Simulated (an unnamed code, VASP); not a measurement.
## LaP: VASP beside the unnamed code

```
CELL_PARAMETERS angstrom
0.00000 3.02664 3.02664
3.02664 0.00000 3.02664
3.02664 3.02664 0.00000
ATOMIC_POSITIONS crystal
La 0.00000 0.00000 0.00000
P 0.50000 0.50000 0.50000
```

Alike in both runs: task single point; functional PBE; k mesh 11 × 11 × 11; occupations fermi-dirac, width 0.05 eV; no spin polarisation.

|  | VASP | unnamed code |
| --- | --- | --- |
| version | VASP 6.6.1 | unnamed code |
| potentials or method | VASP PAW PBE potentials, release 64 (La, P), cutoff 520 eV | all-electron LAPW, scalar-relativistic |

VASP gave:

```
pressure (GPa) : -0.1
```

Estimate the unnamed code's values.

pressure (GPa): 0.0.

The unnamed code ran all-electron here, so the differences hold the error of VASP's frozen core and of both bases.

The runs have no spin-orbit coupling, so splittings on La are missing.

Run times:

|  | VASP | unnamed code |
| --- | --- | --- |
| wall time | not given | 5.7 s |
| run on | 1 core | 2 threads |
| processor | Intel Xeon Platinum 8488C (Sapphire Rapids) | Intel Xeon Platinum 8488C (Sapphire Rapids) |
| launch command | `mpirun -np 1 vasp_std > vasp.out` | `dft run input.yaml --threads 2 --pin off --max-ram 5120MiB --backend cpu --events-out ev --progress --plain --runs-dir out` |

Each run was timed once on a host shared with other jobs, which can slow it. A run may also have computed things that aren't shown. The unnamed code was a development build.
